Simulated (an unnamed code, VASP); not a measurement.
# One calculation of AlInC4N4, two programs

INCAR

```
ALGO = Normal
EDIFF = 1E-7
ENCUT = 520
GGA = PE
ISIF = 2
ISMEAR = 0
LASPH = True
LCHARG = False
LREAL = False
LWAVE = False
NBANDS = 37
NELM = 80
PREC = Accurate
SIGMA = 0.1
```

KPOINTS

```
k-points
0
Gamma
  4 4 4
```

The input POSCAR:

```
AlInC4N4
1.0
    5.9276552100      0.0000000000      0.0000000000
    0.0000000000      5.9276552100      0.0000000000
    0.0000000000      0.0000000000      5.9276552100
Al In C N
1 1 4 4
Direct
    0.5000000000      0.5000000000      0.5000000000
    0.0000000000      0.0000000000      0.0000000000
    0.1948962700      0.1948962700      0.1948962700
    0.1948962700      0.8051037300      0.8051037300
    0.8051037300      0.1948962700      0.8051037300
    0.8051037300      0.8051037300      0.1948962700
    0.3088536100      0.3088536100      0.3088536100
    0.3088536100      0.6911463900      0.6911463900
    0.6911463900      0.3088536100      0.6911463900
    0.6911463900      0.6911463900      0.3088536100
```

Input for the unnamed code:

```yaml
crystal:
  lattice:
    - [5.92765521, 0.0, 0.0]
    - [0.0, 5.92765521, 0.0]
    - [0.0, 0.0, 5.92765521]
  atoms:
    - { symbol: Al, position: [0.5, 0.5, 0.5] }
    - { symbol: In, position: [0.0, 0.0, 0.0] }
    - { symbol: C, position: [0.19489627, 0.19489627, 0.19489627] }
    - { symbol: C, position: [0.19489627, 0.80510373, 0.80510373] }
    - { symbol: C, position: [0.80510373, 0.19489627, 0.80510373] }
    - { symbol: C, position: [0.80510373, 0.80510373, 0.19489627] }
    - { symbol: "N", position: [0.30885361, 0.30885361, 0.30885361] }
    - { symbol: "N", position: [0.30885361, 0.69114639, 0.69114639] }
    - { symbol: "N", position: [0.69114639, 0.30885361, 0.69114639] }
    - { symbol: "N", position: [0.69114639, 0.69114639, 0.30885361] }
basis:
  ecutwfc: 420
kpoints:
  mp_grid: { grid: [4, 4, 4] }
hamiltonian:
  xc: pbe
scf:
  occupations: { method: gaussian, width: 0.1 }
  lower_state_search: "off"
output:
  forces: true
  stress: true
  eigenvalues: true
```

Alike in both runs: task single point; functional PBE; k mesh 4 × 4 × 4; occupations gaussian, width 0.1 eV; no spin polarisation.

```csv
,VASP,unnamed code
version,VASP 6.6.1,unnamed code
potentials or method,"VASP PAW PBE potentials, release 64 (Al, In_d, C, N)","scalar-relativistic, plane waves, PAW"
plane-wave cutoff (eV),520,420
valence electrons in the cell,52,52
```

```tsv
	VASP	unnamed code	unnamed code less VASP
gap on the k mesh at the Fermi level (eV)	none	none	-
pressure (GPa)	4.3	4.1	-0.22
rms of the force components (eV/Å)	1.396	1.306	-0.0906
```

Atom by atom the forces differ by 0.205 eV/Å (rms over components). A gap of «none» marks a metal or a gap that the smearing closes.

Caveats: the standard files for N, O and F lose accuracy on very short bonds; forces of over 1 eV/Å show positions far from the minimum, so gaps and moduli don't describe the material at rest.

Cost of the runs:

- unnamed code: 14 s of wall time on 1 thread of an Arm Neoverse N1, started by `dft run input.yaml --threads 1 --pin off --max-ram 2560MiB --backend cpu --events-out ev --progress --plain --runs-dir out`.

Each time is that of a single run on a shared host, so it is rough. A run may also have computed things that aren't shown. The unnamed code was a development build.
